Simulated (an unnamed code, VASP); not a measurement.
## TiSeS: VASP beside the unnamed code

Wanted: the spread between two codes on one cell, functional and k mesh. The cell is taken from a series of runs on this material, whose earlier steps may have relaxed, scaled, displaced or heated it; both programs get it as it stands.

Calculated with the unnamed code; plane waves, with VASP 6.6.1 beside it; PBEsol.

**1. The structure**

The cell holds 3 atoms: 1 Ti, 1 S and 1 Se. Cell: a = 3.410 Å, b = 3.513 Å, c = 30.000 Å, α = 90.0°, β = 90.0°, γ = 119.0°. Vacuum lies along c.

**2. VASP: zone-centre phonons, PBEsol, pair 1**

Second derivatives magnify differences that forces hide, and they need a tight electronic threshold.

Lines of VASP's logs that name or quote its potential files are left out.

File INCAR:

```
SYSTEM = TiSeS
PREC = Accurate
ENCUT = 500
EDIFF = 1E-08
NELM = 120
ISMEAR = 1
SIGMA = 0.2
LREAL = .FALSE.
ALGO = Normal
GGA = PS
NBANDS = 18
LASPH = .TRUE.
LORBIT = 11
LWAVE = .FALSE.
LCHARG = .FALSE.
ISIF = 2
IBRION = 8
GGA_COMPAT = .FALSE.
NELMDL = -8
KPAR = 2
```

File POSCAR:

```
TiSeS
1.0
    3.4099453813      0.0000000000      0.0000000000
   -1.7049726907      3.0712232986      0.0000000000
    0.0000000000      0.0000000000     30.0000000000
Ti S Se
1 1 1
Direct
    0.0007580722      0.0015161444      0.3354196627
    0.3305540623      0.6611081246      0.3790723494
    0.6686878654      0.3373757308      0.2821746545
```

File KPOINTS:

```
Automatic mesh
0
Gamma
15 15 1
0 0 0
```

The projector-augmented-wave data sets are Ti_sv, S and Se (PBE family, release 64).

Command:

```
$ mpirun -np 2 vasp_std
```

Numbers of over 12 decimals in the logs are rounded to 6 here.

The program printed:

```text
[banner, memory and clock lines left out]
running    2 mpi-ranks, on    1 nodes
 distrk:  each k-point on    1 cores,    2 groups
 distr:  one band on    1 cores,    1 groups

 POSCAR found type information on POSCAR TiS Se
 POSCAR found :  3 types and       3 ions
|                                                                             |
|               ----> ADVICE to this user running VASP <----                  |
|                                                                             |
|     You enforced a specific xc type in the INCAR file but a different       |
|     [... a line on the potential file left out ...]
|     I HOPE YOU KNOW WHAT YOU ARE DOING!                                     |
|                                                                             |

 LDA part: xc-table for (Slater+PW92), standard interpolation
 POSCAR, INCAR and KPOINTS ok, starting setup
 FFT: planning ... GRIDC
 FFT: planning ... GRID_SOFT
 FFT: planning ... GRID
 WAVECAR not read
 entering main loop
       N       E                     dE             d eps       ncg     rms          rms(c)
DAV:   1     0.171486181823E+03    0.17149E+03   -0.10347E+04  2816   0.964E+02
DAV:   2     0.318928999028E+01   -0.16830E+03   -0.16400E+03  3020   0.239E+02
DAV:   3    -0.224533711907E+02   -0.25643E+02   -0.25532E+02  4004   0.860E+01
DAV:   4    -0.235970805052E+02   -0.11437E+01   -0.11414E+01  3210   0.178E+01
DAV:   5    -0.236908862275E+02   -0.93806E-01   -0.93779E-01  3622   0.401E+00
DAV:   6    -0.236919406536E+02   -0.10544E-02   -0.10544E-02  3294   0.530E-01
DAV:   7    -0.236919796195E+02   -0.38966E-04   -0.38966E-04  3572   0.836E-02
DAV:   8    -0.236919799294E+02   -0.30989E-06   -0.30930E-06  3294   0.909E-03    0.136E+01
DAV:   9    -0.214671036234E+02    0.22249E+01   -0.31730E+01  2912   0.456E+01    0.106E+01
DAV:  10    -0.207128699067E+02    0.75423E+00   -0.22217E+01  3192   0.339E+01    0.589E+00
DAV:  11    -0.202839477862E+02    0.42892E+00   -0.43956E+00  2496   0.166E+01    0.239E+00
DAV:  12    -0.202229395964E+02    0.61008E-01   -0.32751E-01  2616   0.459E+00    0.814E-01
DAV:  13    -0.202178296925E+02    0.51099E-02   -0.23337E-02  2934   0.111E+00    0.451E-01
DAV:  14    -0.202175120519E+02    0.31764E-03   -0.50029E-03  2738   0.471E-01    0.318E-01
[...]
DAV:  27    -0.202164648980E+02   -0.36917E-05   -0.12052E-07  2942   0.117E-03    0.496E-04
DAV:  28    -0.202164668266E+02   -0.19287E-05   -0.67960E-08  2736   0.149E-03    0.588E-04
DAV:  29    -0.202164678629E+02   -0.10363E-05   -0.30403E-08  2410   0.105E-03    0.152E-04
DAV:  30    -0.202164681291E+02   -0.26619E-06   -0.21009E-09  2138   0.243E-04    0.147E-04
DAV:  31    -0.202164683011E+02   -0.17197E-06   -0.12379E-09  1954   0.307E-04    0.567E-05
DAV:  32    -0.202164683312E+02   -0.30168E-07    0.24756E-10  1730   0.925E-05    0.413E-05
DAV:  33    -0.202164683459E+02   -0.14614E-07    0.41117E-10  1452   0.491E-05    0.297E-05
DAV:  34    -0.202164683547E+02   -0.88407E-08    0.35076E-10  1614   0.544E-05
   1 F= -.20216468E+02 E0= -.20217496E+02  d E =0.308399E-02
 Linear response reoptimize wavefunctions to high precision
DAV:   1    -0.202164683559E+02   -0.11664E-08    0.46432E-10  1620   0.255E-05
DAV:   2    -0.202164683559E+02   -0.21828E-10    0.46957E-10  1528   0.944E-06
 Linear response DOF=           9
 Linear response progress:
  Degree of freedom:   1/  9
       N       E                     dE             d eps       ncg     rms          rms(c)
RMM:   1    -0.709313228889E+00   -0.70931E+00    0.13322E+01  4072   0.135E+02
RMM:   2    -0.682412599481E+00    0.26901E-01   -0.33506E-01  7160   0.474E+00    0.237E-01
RMM:   3    -0.679661522266E+00    0.27511E-02   -0.23882E-02  8178   0.104E+00    0.122E-01
[...]
RMM:  17    -0.100228845637E+00   -0.12772E-07    0.13668E-08 11059   0.454E-05    0.944E-06
RMM:  18    -0.100228868190E+00   -0.22553E-07   -0.38387E-08 10685   0.345E-05    0.269E-06
RMM:  19    -0.100228873884E+00   -0.56934E-08    0.10628E-08 10712   0.263E-05    0.142E-06
 first order change of Fermi-energy  -0.19042E-02
 force on displaced ion       2 direction 1 :  -4.837   0.010   0.001
 Linear response progress:
  Degree of freedom:   5/  9
       N       E                     dE             d eps       ncg     rms          rms(c)
RMM:   1    -0.118755822979E+00   -0.11876E+00   -0.17226E-01  5708   0.202E+00
RMM:   2    -0.100443829087E+00    0.18312E-01   -0.11945E-02  4575   0.636E-01    0.120E-01
RMM:   3    -0.100998476430E+00   -0.55465E-03   -0.13861E-03  4870   0.211E-01    0.554E-02
RMM:   4    -0.101438695896E+00   -0.44022E-03   -0.57364E-04  5240   0.112E-01    0.294E-02
RMM:   5    -0.101548124912E+00   -0.10943E-03   -0.13810E-04  5107   0.668E-02    0.216E-02
RMM:   6    -0.101631497771E+00   -0.83373E-04   -0.34606E-05  5307   0.367E-02    0.676E-03
RMM:   7    -0.101603694033E+00    0.27804E-04   -0.12886E-05  5911   0.182E-02    0.247E-03
RMM:   8    -0.101613369589E+00   -0.96756E-05   -0.13027E-05  6129   0.806E-03    0.800E-04
RMM:   9    -0.101616632704E+00   -0.32631E-05    0.20566E-06  6145   0.387E-03    0.527E-04
RMM:  10    -0.101618417363E+00   -0.17847E-05   -0.10877E-05  6132   0.205E-03    0.109E-04
[...]
RMM:  12    -0.146760421091E+00    0.98841E-06   -0.10406E-06  5949   0.999E-04    0.118E-04
RMM:  13    -0.146759912725E+00    0.50837E-06   -0.18914E-06  5559   0.682E-04    0.192E-04
RMM:  14    -0.146759613871E+00    0.29885E-06    0.45726E-08  5479   0.512E-04    0.867E-05
RMM:  15    -0.146759179308E+00    0.43456E-06    0.50413E-07  5880   0.298E-04    0.302E-05
RMM:  16    -0.146759106059E+00    0.73249E-07    0.10717E-08  5939   0.182E-04    0.348E-05
RMM:  17    -0.146759088257E+00    0.17802E-07    0.17500E-07  6108   0.108E-04    0.168E-05
RMM:  18    -0.146759070013E+00    0.18245E-07   -0.37889E-08  5610   0.844E-05    0.100E-05
RMM:  19    -0.146759082431E+00   -0.12419E-07    0.82102E-08  5690   0.609E-05    0.808E-06
RMM:  20    -0.146759085377E+00   -0.29458E-08    0.39408E-08  6024   0.427E-05    0.303E-06
 first order change of Fermi-energy  -0.12244E+01
 force on displaced ion       2 direction 3 :  -0.000   0.356  -8.801
 Linear response progress:
  Degree of freedom:   7/  9
       N       E                     dE             d eps       ncg     rms          rms(c)
RMM:   1    -0.793049606874E-01   -0.79305E-01   -0.20319E-02  9973   0.137E+00
RMM:   2    -0.738475915905E-01    0.54574E-02   -0.51501E-03  7864   0.369E-01    0.715E-02
RMM:   3    -0.741777206246E-01   -0.33013E-03   -0.13810E-03  9312   0.135E-01    0.424E-02
RMM:   4    -0.745735450817E-01   -0.39582E-03   -0.29058E-04  9166   0.772E-02    0.816E-03
RMM:   5    -0.745572510243E-01    0.16294E-04   -0.89955E-05  9811   0.360E-02    0.644E-03
RMM:   6    -0.745550394341E-01    0.22116E-05   -0.17433E-05  9510   0.180E-02    0.368E-03
RMM:   7    -0.745579602685E-01   -0.29208E-05   -0.28008E-06  9944   0.883E-03    0.171E-03
RMM:   8    -0.745607468422E-01   -0.27866E-05   -0.17028E-06 10379   0.438E-03    0.569E-04
RMM:   9    -0.745622360627E-01   -0.14892E-05    0.25590E-07 10747   0.201E-03    0.264E-04
RMM:  10    -0.745632147665E-01   -0.97870E-06   -0.12765E-07 10800   0.101E-03    0.854E-05
RMM:  11    -0.745633338597E-01   -0.11909E-06    0.53846E-07 10852   0.540E-04    0.187E-05
RMM:  12    -0.745632253872E-01    0.10847E-06   -0.22272E-07 11062   0.288E-04    0.214E-05
RMM:  13    -0.745632758135E-01   -0.50426E-07    0.24039E-08 10843   0.162E-04    0.689E-06
RMM:  14    -0.745632550335E-01    0.20780E-07   -0.76125E-08 11103   0.939E-05    0.677E-06
RMM:  15    -0.745632696229E-01   -0.14589E-07    0.13319E-08 11052   0.578E-05    0.273E-06
RMM:  16    -0.745632765738E-01   -0.69509E-08   -0.41023E-08 11093   0.381E-05    0.215E-06
 first order change of Fermi-energy  -0.21661E-02
 force on displaced ion       3 direction 1 :  -2.946  -0.003   0.003
 Linear response progress:
  Degree of freedom:   8/  9
       N       E                     dE             d eps       ncg     rms          rms(c)
RMM:   1    -0.807617034372E-01   -0.80762E-01   -0.19004E-02  5668   0.137E+00
RMM:   2    -0.751184612376E-01    0.56432E-02   -0.51944E-03  4499   0.373E-01    0.726E-02
RMM:   3    -0.754543173583E-01   -0.33586E-03   -0.13183E-03  5211   0.135E-01    0.436E-02
RMM:   4    -0.758220735854E-01   -0.36776E-03   -0.30083E-04  4849   0.887E-02    0.273E-02
RMM:   5    -0.758578903733E-01   -0.35817E-04   -0.88010E-05  5072   0.549E-02    0.730E-03
RMM:   6    -0.758360059776E-01    0.21884E-04   -0.26986E-05  5846   0.238E-02    0.326E-03
RMM:   7    -0.758364195659E-01   -0.41359E-06   -0.49888E-06  5924   0.979E-03    0.927E-04
RMM:   8    -0.758405476692E-01   -0.41281E-05   -0.10976E-06  6219   0.432E-03    0.543E-04
RMM:   9    -0.758425045495E-01   -0.19569E-05    0.30713E-07  6105   0.208E-03    0.231E-04
RMM:  10    -0.758432382806E-01   -0.73373E-06    0.34007E-07  6187   0.111E-03    0.686E-05
RMM:  11    -0.758428352977E-01    0.40298E-06    0.29211E-07  6147   0.606E-04    0.501E-05
RMM:  12    -0.758429642996E-01   -0.12900E-06   -0.44324E-07  6285   0.345E-04    0.254E-05
RMM:  13    -0.758429881503E-01   -0.23851E-07    0.48786E-08  6249   0.196E-04    0.159E-05
RMM:  14    -0.758430306166E-01   -0.42466E-07   -0.11500E-07  6082   0.121E-04    0.796E-06
RMM:  15    -0.758430133954E-01    0.17221E-07   -0.19381E-09  6274   0.744E-05    0.584E-06
RMM:  16    -0.758430501404E-01   -0.36745E-07   -0.62263E-08  5892   0.510E-05    0.320E-06
RMM:  17    -0.758430454343E-01    0.47061E-08    0.27516E-08  6134   0.339E-05    0.173E-06
 first order change of Fermi-energy  -0.69975E-01
 force on displaced ion       3 direction 2 :   0.000  -2.961   0.372
 Linear response progress:
  Degree of freedom:   9/  9
       N       E                     dE             d eps       ncg     rms          rms(c)
RMM:   1    -0.130333964831E+00   -0.13033E+00   -0.47416E-03  5719   0.152E+00
RMM:   2    -0.123617030998E+00    0.67169E-02   -0.50387E-03  4611   0.380E-01    0.110E-01
RMM:   3    -0.123814840351E+00   -0.19781E-03   -0.91696E-04  4884   0.154E-01    0.857E-02
RMM:   4    -0.123945469153E+00   -0.13063E-03   -0.40263E-04  4891   0.137E-01    0.582E-02
RMM:   5    -0.124017057885E+00   -0.71589E-04   -0.13415E-04  4859   0.692E-02    0.150E-02
RMM:   6    -0.123995810557E+00    0.21247E-04   -0.48256E-05  5767   0.352E-02    0.754E-03
RMM:   7    -0.123994586047E+00    0.12245E-05   -0.11135E-05  5960   0.162E-02    0.488E-03
RMM:   8    -0.123992749473E+00    0.18366E-05   -0.51541E-06  5878   0.829E-03    0.253E-03
RMM:   9    -0.123997628268E+00   -0.48788E-05   -0.55767E-06  5775   0.486E-03    0.780E-04
RMM:  10    -0.123998183708E+00   -0.55544E-06    0.20849E-06  5883   0.249E-03    0.225E-04
RMM:  11    -0.123998261543E+00   -0.77834E-07   -0.10474E-06  6031   0.129E-03    0.934E-05
RMM:  12    -0.123998061524E+00    0.20002E-06   -0.71525E-07  5945   0.649E-04    0.575E-05
RMM:  13    -0.123998239145E+00   -0.17762E-06   -0.87090E-07  5831   0.389E-04    0.549E-05
RMM:  14    -0.123998409889E+00   -0.17074E-06   -0.18579E-07  5761   0.251E-04    0.256E-05
RMM:  15    -0.123998567595E+00   -0.15771E-06   -0.30487E-07  5685   0.166E-04    0.248E-05
RMM:  16    -0.123998684578E+00   -0.11698E-06   -0.14079E-07  5874   0.110E-04    0.784E-06
RMM:  17    -0.123998702517E+00   -0.17940E-07   -0.71186E-08  6099   0.654E-05    0.632E-06
RMM:  18    -0.123998713257E+00   -0.10739E-07   -0.72012E-08  5926   0.449E-05    0.535E-06
RMM:  19    -0.123998716377E+00   -0.31205E-08   -0.30624E-08  5413   0.374E-05    0.524E-06
 first order change of Fermi-energy  -0.28842E+00
 force on displaced ion       3 direction 3 :  -0.000   0.356  -9.103
 Linear response finished
```

Hardware: 2 MPI ranks of Intel Xeon Platinum 8488C (Sapphire Rapids), shared host.

Parts of OUTCAR (step 2):

```text
ion  position               nearest neighbor table
   1  0.001  0.002  0.335-   2 2.39   2 2.39   2 2.41   3 2.55   3 2.55   3 2.59
   2  0.331  0.661  0.379-   1 2.39   1 2.39   1 2.41
   3  0.669  0.337  0.282-   1 2.55   1 2.55   1 2.59

  LATTYP: Found a base centered orthorhombic cell.
 ALAT       =     3.4099453813
 B/A-ratio  =     1.8013328398
 C/A-ratio  =     8.7977948751

 Subroutine GETGRP returns: Found  2 space group operations
 (whereof  2 operations were pure point group operations)

The static configuration has the point symmetry C_1h.

 Found     64 irreducible k-points:

   k-points           NKPTS =     64   k-points in BZ     NKDIM =     64   number of bands    NBANDS=     18

   dimension x,y,z NGX =    28 NGY =   28 NGZ =  224
   dimension x,y,z NGXF=    56 NGYF=   56 NGZF=  448

   ENCUT  =  500.0 eV  36.75 Ry    6.06 a.u.   6.22  6.40 54.70*2*pi/ulx,y,z

   NELECT =      24.0000    total number of electrons

 k-points in reciprocal lattice and weights: Automatic mesh
   0.00000000  0.00000000  0.00000000       0.004
   0.06666667  0.00000000  0.00000000       0.018
   0.13333333  0.00000000  0.00000000       0.018
   0.20000000 -0.00000000  0.00000000       0.018
   0.26666667  0.00000000  0.00000000       0.018
   0.33333333 -0.00000000  0.00000000       0.018
   0.40000000 -0.00000000  0.00000000       0.018
   0.46666667 -0.00000000  0.00000000       0.018
   0.00000000  0.06666667  0.00000000       0.009
[...]
0.00000000  0.46666667  0.00000000       0.009
   0.06666667  0.46666667  0.00000000       0.009

 average (electrostatic) potential at core
       1 -84.9341       2 -94.7857       3 -61.1281

  Total       -0.3218487     -1.6531373      0.0450823      0.0000000     -0.0045287      0.0000000
  in kB       -1.6412783     -8.4302303      0.2298986      0.0000000     -0.0230945      0.0000000
  external PRESSURE =      -3.2805367 kB  Pullay stress =       0.0000000 kB

  energy-cutoff  :      500.00
  volume of cell :      314.18
      direct lattice vectors                 reciprocal lattice vectors
     3.409945381  0.000000000  0.000000000     0.293259829  0.162801578  0.000000000
    -1.704972691  3.071223299  0.000000000     0.000000000  0.325603156  0.000000000
     0.000000000  0.000000000 30.000000000     0.000000000  0.000000000  0.033333333

 POSITION                                       TOTAL-FORCE (eV/Angst)
 -----------------------------------------------------------------------------------
     -0.00000      0.00466     10.06259         0.000000     -0.001068      0.005473
     -0.00000      2.03041     11.37217         0.000000     -0.000946      0.019483
      1.70497      1.03616      8.46524        -0.000000      0.002015     -0.024955
 -----------------------------------------------------------------------------------
    total drift:                               -0.000000      0.000038      0.000254

 Eigenvectors and eigenvalues of the dynamical matrix
 ----------------------------------------------------

   1 f  =   10.611543 THz    66.674288 2PiTHz  353.962959 cm-1    43.885794 meV
             X         Y         Z           dx          dy          dz
     -0.000000  0.004656 10.062590     0.000000   -0.061245    0.740426
     -0.000000  2.030411 11.372170    -0.000000    0.060966   -0.645780
      1.704973  1.036156  8.465240    -0.000000    0.008831   -0.164900

   2 f  =    7.270914 THz    45.684502 2PiTHz  242.531595 cm-1    30.070072 meV
             X         Y         Z           dx          dy          dz
     -0.000000  0.004656 10.062590     0.000000    0.026381   -0.381656
     -0.000000  2.030411 11.372170    -0.000000    0.027969   -0.613881
      1.704973  1.036156  8.465240     0.000000   -0.038655    0.688851

   3 f  =    6.991707 THz    43.930193 2PiTHz  233.218252 cm-1    28.915365 meV
             X         Y         Z           dx          dy          dz
     -0.000000  0.004656 10.062590    -0.000000    0.474425    0.052553
     -0.000000  2.030411 11.372170     0.000000   -0.858406   -0.063206
      1.704973  1.036156  8.465240    -0.000000    0.176927   -0.000598

   4 f  =    6.888155 THz    43.279555 2PiTHz  229.764125 cm-1    28.487108 meV
             X         Y         Z           dx          dy          dz
     -0.000000  0.004656 10.062590    -0.425541   -0.000000   -0.000000
     -0.000000  2.030411 11.372170     0.876044    0.000000    0.000000
      1.704973  1.036156  8.465240    -0.226854   -0.000000    0.000000

   5 f  =    4.004105 THz    25.158536 2PiTHz  133.562578 cm-1    16.559642 meV
             X         Y         Z           dx          dy          dz
     -0.000000  0.004656 10.062590    -0.000000    0.684472    0.044596
     -0.000000  2.030411 11.372170    -0.000000    0.238929    0.009844
      1.704973  1.036156  8.465240     0.000000   -0.686040   -0.040931

   6 f  =    3.845694 THz    24.163210 2PiTHz  128.278557 cm-1    15.904507 meV
             X         Y         Z           dx          dy          dz
     -0.000000  0.004656 10.062590     0.719588    0.000000    0.000000
     -0.000000  2.030411 11.372170     0.175567    0.000000    0.000000
      1.704973  1.036156  8.465240    -0.671840   -0.000000   -0.000000

   7 f/i=    0.001078 THz     0.006773 2PiTHz    0.035955 cm-1     0.004458 meV
             X         Y         Z           dx          dy          dz
     -0.000000  0.004656 10.062590     0.548734    0.000000    0.000000
     -0.000000  2.030411 11.372170     0.449137    0.000000    0.000000
      1.704973  1.036156  8.465240     0.705101    0.000000    0.000000

   8 f/i=    0.002203 THz     0.013841 2PiTHz    0.073482 cm-1     0.009111 meV
             X         Y         Z           dx          dy          dz
     -0.000000  0.004656 10.062590    -0.000000    0.186797    0.516245
     -0.000000  2.030411 11.372170    -0.000000    0.152650    0.422642
      1.704973  1.036156  8.465240    -0.000000    0.239615    0.662763

   9 f/i=    0.004410 THz     0.027709 2PiTHz    0.147103 cm-1     0.018238 meV
             X         Y         Z           dx          dy          dz
     -0.000000  0.004656 10.062590     0.000000   -0.516797    0.186677
     -0.000000  2.030411 11.372170     0.000000   -0.422198    0.152972
      1.704973  1.036156  8.465240     0.000000   -0.662615    0.239503

 ELASTIC MODULI CONTR FROM IONIC RELAXATION (kBar)
 Direction    XX          YY          ZZ          XY          YZ          ZX
 --------------------------------------------------------------------------------
 XX         -85.8462    -59.2553   -131.3534      0.0000     42.9558     -0.0000
 YY         -59.2553    -72.0471   -121.1844      0.0000    -27.1443      0.0000
 ZZ        -131.3534   -121.1844   -239.4965      0.0000      7.1044     -0.0000
 XY           0.0000      0.0000      0.0000    -17.0816      0.0000     41.1327
 YZ          42.9558    -27.1443      7.1044      0.0000   -134.7881      0.0000
 ZX          -0.0000      0.0000     -0.0000     41.1327      0.0000   -112.5466
 --------------------------------------------------------------------------------
```

This run has no spin polarisation, so a moment on Ti, if there is one, isn't seen.

[end of part 1 of 2]

[Lines on the potential files, build, host, timing and source positions are cut from VASP's logs without a mark.]

[Logs are printed without paths, hosts, clocks, repeated set-up lines and the standing remarks that a program may print on its own settings, such as how far it seeks lower states.]

[Hosts, paths, dates, database ids (printed as entryN), source tags and the programs' standing remarks are cut or masked in the printed files.]

[VASP runs that did not converge can be left out without a line of their own.]
